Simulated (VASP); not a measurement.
# RbTcBr3 (Pm-3m) in VASP: single point with LDA

Aim: the single point of RbTcBr3 with LDA.

All numbers are computed with VASP 6.6.1; they aren't measurements. Logs are shortened: lines on timing, memory, paths and dates and some standing lists are left out, and cuts for length are marked.

## Step 1: The structure

It takes space group Pm-3m (No. 221, cubic). Conventional cell: a = 5.060 Å, b = 5.060 Å, c = 5.060 Å, α = 90.00°, β = 90.00°, γ = 90.00°. Around Rb (site symmetry m-3m) lie 12 Br at 3.58 Å. Tc (site symmetry m-3m) has 6 Br at 2.53 Å as nearest neighbours. Around Br (site symmetry 4/mmm) lie 2 Tc at 2.53 Å.

The cell was built by a generator and needn't be a form met in nature.

## Step 2: Single point, LDA

INCAR

```
PREC     = Accurate       # precision mode
ENCUT    = 520            # plane-wave cutoff, eV
EDIFF    = 1E-6           # SCF threshold, eV
ISMEAR   = 0              # smearing method
SIGMA    = 0.08           # smearing width, eV
LREAL    = False          # projectors in reciprocal space
LASPH    = True           # aspherical terms in the spheres
NELM     = 100            # most SCF steps
ALGO     = Normal         # electronic algorithm
ISIF     = 2              # what is computed and relaxed
LWAVE    = False          # write WAVECAR
LCHARG   = False          # write CHGCAR
GGA      = CA             # functional
NBANDS   = 30             # bands
```

KPOINTS

```
Automatic mesh
0
Gamma
  4 4 4
```

POSCAR

```
RbTcBr3
1.0
   -5.0595967800      0.0000000000      0.0000000000
    0.0000000000     -5.0595967800      0.0000000000
    0.0000000000      0.0000000000      5.0595967800
Rb Tc Br
1 1 3
Direct
    0.0000000000      0.0000000000      0.0000000000
    0.5000000000      0.5000000000      0.5000000000
    0.5000000000      0.5000000000      0.0000000000
    0.5000000000      0.0000000000      0.5000000000
    0.0000000000      0.5000000000      0.5000000000
```

Potentials or basis: VASP PAW LDA potentials, release 64 (Rb_sv, Tc_pv, Br).

The run is started by

```sh
$ cat potpaw_LDA.64/Rb_sv/POTCAR potpaw_LDA.64/Tc_pv/POTCAR potpaw_LDA.64/Br/POTCAR > POTCAR
$ mpirun -np 1 vasp_std > vasp.out
```

OUTCAR:

```text
PREC = Accurate
   ENCUT = 520
   EDIFF = 1E-6
   ISMEAR = 0
   LREAL = False
   LASPH = True
   NELM = 100
   ISIF = 2
   GGA = CA

 ion  position               nearest neighbor table
   1  0.000  0.000  0.000-   3 3.58   4 3.58   5 3.58   4 3.58   5 3.58   3 3.58   5 3.58   5 3.58
                             3 3.58   4 3.58   4 3.58   3 3.58   2 4.38   2 4.38   2 4.38   2 4.38
   2  0.500  0.500  0.500-   3 2.53   4 2.53   5 2.53   3 2.53   4 2.53   5 2.53   1 4.38   1 4.38
                             1 4.38   1 4.38   1 4.38   1 4.38   1 4.38   1 4.38
   3  0.500  0.500  0.000-   2 2.53   2 2.53   1 3.58   1 3.58   1 3.58   1 3.58
   4  0.500  0.000  0.500-   2 2.53   2 2.53   1 3.58   1 3.58   1 3.58   1 3.58
   5  0.000  0.500  0.500-   2 2.53   2 2.53   1 3.58   1 3.58   1 3.58   1 3.58

  LATTYP: Found a simple cubic cell.
 ALAT       =     5.0595967800

  Lattice vectors:

 A1 = (  -5.0595967800,   0.0000000000,   0.0000000000)
 A2 = (   0.0000000000,  -5.0595967800,   0.0000000000)
 A3 = (   0.0000000000,   0.0000000000,   5.0595967800)

Analysis of symmetry for initial positions (statically):
=====================================================================
 Subroutine PRICEL returns:
 Original cell was already a primitive cell.

 Routine SETGRP: Setting up the symmetry group for a
 simple cubic supercell.

 Subroutine GETGRP returns: Found 48 space group operations
 (whereof 48 operations were pure point group operations)
 out of a pool of 48 trial point group operations.

The static configuration has the point symmetry O_h .

Analysis of symmetry for dynamics (positions and initial velocities):
=====================================================================
 Subroutine PRICEL returns:
 Original cell was already a primitive cell.

 Routine SETGRP: Setting up the symmetry group for a
 simple cubic supercell.

 Subroutine GETGRP returns: Found 48 space group operations
 (whereof 48 operations were pure point group operations)
 out of a pool of 48 trial point group operations.

The dynamic configuration has the point symmetry O_h .

 Subroutine INISYM returns: Found 48 space group operations
 (whereof 48 operations are pure point group operations),
 and found     1 'primitive' translations

----------------------------------------------------------------------------------------

                                     Primitive cell

  volume of cell :     129.5232

  direct lattice vectors                    reciprocal lattice vectors
    -5.059596780  0.000000000  0.000000000    -0.197644208  0.000000000  0.000000000
     0.000000000 -5.059596780  0.000000000     0.000000000 -0.197644208  0.000000000
     0.000000000  0.000000000  5.059596780     0.000000000  0.000000000  0.197644208

  length of vectors
     5.059596780  5.059596780  5.059596780     0.197644208  0.197644208  0.197644208

  position of ions in fractional coordinates (direct lattice)
     0.000000000  0.000000000  0.000000000
     0.500000000  0.500000000  0.500000000
     0.500000000  0.500000000  0.000000000
     0.500000000  0.000000000  0.500000000
     0.000000000  0.500000000  0.500000000

  ion indices of the primitive-cell ions
   primitive index   ion index
                 1           1
                 2           2
                 3           3
                 4           4
                 5           5

----------------------------------------------------------------------------------------

 KPOINTS: Automatic mesh

Automatic generation of k-mesh.
 Grid dimensions read from file:
 generate k-points for:    4    4    4

 Generating k-lattice:

  Cartesian coordinates                     Fractional coordinates (reciprocal lattice)
    -0.049411052  0.000000000  0.000000000     0.250000000  0.000000000  0.000000000
     0.000000000 -0.049411052  0.000000000     0.000000000  0.250000000  0.000000000
     0.000000000  0.000000000  0.049411052     0.000000000  0.000000000  0.250000000

  Length of vectors
     0.049411052  0.049411052  0.049411052

  Shift w.r.t. Gamma in fractional coordinates (k-lattice)
     0.000000000  0.000000000  0.000000000

 Subroutine IBZKPT returns following result:
 ===========================================

 Found     10 irreducible k-points:

 Following reciprocal coordinates:
            Coordinates               Weight
  0.000000  0.000000  0.000000      1.000000
  0.250000  0.000000  0.000000      6.000000
  0.500000  0.000000  0.000000      3.000000
  0.250000  0.250000  0.000000     12.000000
  0.500000  0.250000  0.000000     12.000000
  0.500000  0.500000  0.000000      3.000000
  0.250000  0.250000  0.250000      8.000000
  0.500000  0.250000  0.250000     12.000000
  0.500000  0.500000  0.250000      6.000000
  0.500000  0.500000  0.500000      1.000000
   k-points           NKPTS =     10   k-points in BZ     NKDIM =     10   number of bands    NBANDS=     30
   number of dos      NEDOS =    301   number of ions     NIONS =      5
   total plane-waves  NPLWV =  64000
   dimension x,y,z NGX =    40 NGY =   40 NGZ =   40
   dimension x,y,z NGXF=    80 NGYF=   80 NGZF=   80
   ions per type =               1   1   3
   NGX,Y,Z   is equivalent  to a cutoff of  13.14, 13.14, 13.14 a.u.
   NGXF,Y,Z  is equivalent  to a cutoff of  26.29, 26.29, 26.29 a.u.
 SYSTEM =  unknown system
   PREC   = accura    normal or accurate (medium, high low for compatibility)
   ISTART =      0    job   : 0-new  1-cont  2-samecut
   ICHARG =      2    charge: 1-file 2-atom 10-const
   ISPIN  =      1    spin polarized calculation?
   LNONCOLLINEAR =      F non collinear calculations
   LSORBIT =      F    spin-orbit coupling
   LASPH  =      T    aspherical Exc in radial PAW
   ENCUT  =  520.0 eV  38.22 Ry    6.18 a.u.   9.41  9.41  9.41*2*pi/ulx,y,z
   NELM   =    100;   NELMIN=  2; NELMDL= -5     # of ELM steps
   EDIFF  = 0.1E-05   stopping-criterion for ELM
   LREAL  =      F    real-space projection
   EDIFFG = 0.1E-04   stopping-criterion for IOM
   NSW    =      0    number of steps for IOM
   IBRION =     -1    ionic relax: 0-MD 1-quasi-New 2-CG
   NFREE  =      0    steps in history (QN), initial steepest desc. (CG)
   ISIF   =      2    stress and relaxation
   ISYM   =      2    0-nonsym 1-usesym 2-fastsym
   POTIM  = 0.5000    time-step for ionic-motion
   TEBEG  =    0.0;   TEEND  =   0.0 temperature during run
   PSTRESS=    0.0 pullay stress
   NELECT =      43.0000    total number of electrons
   NUPDOWN=      -1.0000    fix difference up-down
   EMIN   =  10.00;   EMAX   =-10.00  energy-range for DOS
   EFERMI =   0.00;   METHOD = LEGACY
   ISMEAR =     0;   SIGMA  =   0.08  broadening in eV -4-tet -1-fermi 0-gaus
   EFERMI_NEDOS =   21; number of points for ismear=-14 and -15
   IALGO  =     38    algorithm
   IMIX   =      4    mixing-type and parameters
     AMIX     =   0.40;   BMIX     =  1.00
     AMIX_MAG =   1.60;   BMIX_MAG =  1.00
  volume/ion in A,a.u.               =      25.90       174.81
  Fermi-wavevector in a.u.,A,eV,Ry     =   1.133570  2.142137 17.483232  1.284981
  Thomas-Fermi vector in A             =   2.270273
   LORBIT       =      0    0 simple, 1 ext, 2 COOP (PROOUT), +10 PAW based schemes
   GGA     = CA    functional components
   LHFCALC =     F    Hartree Fock is set to
   AEXX    =    0.0000 exact exchange contribution
   IVDW    =     0    specifies the selected vdW correction
   LEPSILON=     F    determine dielectric tensor
   LRPA    =     F    only Hartree local field effects (RPA)
 non-spin polarized calculation
 Gauss-broadening in eV      SIGMA  =   0.08
  energy-cutoff  :      520.00
  volume of cell :      129.52
 maximum number of plane-waves:      3532
 NGX is ok and might be reduce to    40
   NGX = 19   NGY = 19   NGZ = 19

 number of electron      43.0000001 magnetization

 Free energy of the ion-electron system (eV)
  ---------------------------------------------------
  ext. energy  EPLUGINS =         0.00000000
  ---------------------------------------------------
  free energy    TOTEN  =       -21.96487855 eV

  energy without entropy =      -21.91940496  energy(sigma->0) =      -21.94214175

 E-fermi :   3.9206     XC(G=0):  -9.6850

 val. band max:        3.9178779765   @ k =   0.5000   0.0000   0.0000
 cond. band min:       3.9560649789   @ k =   0.5000   0.2500   0.2500
 fundamental gap:      0.0381870024
 Fermi energy:         3.9206196487

 k-point     1 :       0.0000    0.0000    0.0000
  band No.  band energies     occupation
      1     -34.6939      2.00000
      2     -34.6939      2.00000
      3     -34.6939      2.00000
      4     -23.0153      2.00000
      5     -12.6873      2.00000
      6     -11.8414      2.00000
[... 22 lines left out ...]
     29       9.2700      0.00000
     30       9.2700      0.00000

 k-point     2 :       0.2500    0.0000    0.0000
  band No.  band energies     occupation
      1     -34.6949      2.00000
      2     -34.6939      2.00000
      3     -34.6939      2.00000
      4     -23.0141      2.00000
      5     -12.5802      2.00000
      6     -11.8763      2.00000
[... 22 lines left out ...]
     29       9.2229      0.00000
     30       9.8306      0.00000

 k-point     3 :       0.5000    0.0000    0.0000
  band No.  band energies     occupation
      1     -34.6959      2.00000
      2     -34.6939      2.00000
      3     -34.6939      2.00000
      4     -23.0128      2.00000
      5     -12.4609      2.00000
      6     -11.9192      2.00000
[... 22 lines left out ...]
     29      10.9650      0.00000
     30      10.9682      0.00000

 k-point     4 :       0.2500    0.2500    0.0000
  band No.  band energies     occupation
      1     -34.6949      2.00000
      2     -34.6948      2.00000
      3     -34.6938      2.00000
      4     -23.0129      2.00000
      5     -12.4624      2.00000
      6     -11.8858      2.00000
[... 154 lines left out ...]
     29       9.9308      0.00000
     30      10.5569      0.00000

 k-point     9 :       0.5000    0.5000    0.2500
  band No.  band energies     occupation
      1     -34.6957      2.00000
      2     -34.6957      2.00000
      3     -34.6947      2.00000
      4     -23.0097      2.00000
      5     -12.0189      2.00000
      6     -11.9102      2.00000
[... 22 lines left out ...]
     29      10.4290      0.00000
     30      11.0050      0.00000

 k-point    10 :       0.5000    0.5000    0.5000
  band No.  band energies     occupation
      1     -34.6956      2.00000
      2     -34.6956      2.00000
      3     -34.6956      2.00000
      4     -23.0088      2.00000
      5     -11.8927      2.00000
      6     -11.8927      2.00000
[... 22 lines left out ...]
     29      10.9285      0.00000
     30      10.9285      0.00000

------------------------ aborting loop because EDIFF is reached ----------------------------------------

  FORCE on cell =-STRESS in cart. coord.  units (eV):
  Direction    XX          YY          ZZ          XY          YZ          ZX
  --------------------------------------------------------------------------------------
  -------------------------------------------------------------------------------------
  Total       -0.0033826     -0.0033826     -0.0033826      0.0000000      0.0000000      0.0000000
  in kB       -0.0418427     -0.0418427     -0.0418427      0.0000000      0.0000000      0.0000000
  external PRESSURE =      -0.0418427 kB  Pullay stress =       0.0000000 kB

 VOLUME and BASIS-vectors are now :
 -----------------------------------------------------------------------------
  energy-cutoff  :      520.00
  volume of cell :      129.52
      direct lattice vectors                 reciprocal lattice vectors
    -5.059596780  0.000000000  0.000000000    -0.197644208  0.000000000  0.000000000
     0.000000000 -5.059596780  0.000000000     0.000000000 -0.197644208  0.000000000
     0.000000000  0.000000000  5.059596780     0.000000000  0.000000000  0.197644208

 POSITION                                       TOTAL-FORCE (eV/Angst)
 -----------------------------------------------------------------------------------
      0.00000      0.00000      0.00000         0.000000      0.000000      0.000000
     -2.52980     -2.52980      2.52980         0.000000      0.000000      0.000000
     -2.52980     -2.52980      0.00000         0.000000      0.000000      0.000000
     -2.52980      0.00000      2.52980         0.000000      0.000000      0.000000
      0.00000     -2.52980      2.52980         0.000000      0.000000      0.000000
 -----------------------------------------------------------------------------------
    total drift:                               -0.000000     -0.000000     -0.000000

  FREE ENERGIE OF THE ION-ELECTRON SYSTEM (eV)
  ---------------------------------------------------
  free  energy   TOTEN  =       -21.9648785466 eV

  energy  without entropy=      -21.9194049603  energy(sigma->0) =      -21.94214175
```

Run time: 30 s. Hardware: 1 thread of Intel Xeon Platinum 8375C at 2.90GHz (Ice Lake), shared host; peak memory 0.21 GiB.

What came out:

| Item | Value |
| --- | --- |
| Free energy | -21.9649 eV |
| Pressure | 0.0 GPa |
| Band gap on the k mesh | none (metal or under the smearing width) |

Levels at points of the mesh, in eV from the Fermi level:
```tsv
k point	band 19	band 20	band 21	band 22	band 23	band 24	band 25	band 26
(0.00, 0.00, 0.00)	-2.68	-1.55	-1.55	-1.55	-0.48	-0.48	2.32	3.02
(0.50, 0.00, 0.00)	-2.98	-1.51	-0.47	0.00	0.00	0.85	4.56	4.56
(0.50, 0.50, 0.00)	-2.25	-0.02	-0.02	0.05	0.25	4.01	5.36	5.71
(0.50, 0.50, 0.50)	-2.21	0.36	0.36	0.36	3.30	4.03	4.03	4.03
```

Caveat: an odd number of electrons without spin polarisation forces a metal; a magnetic or distorted state may lie lower.
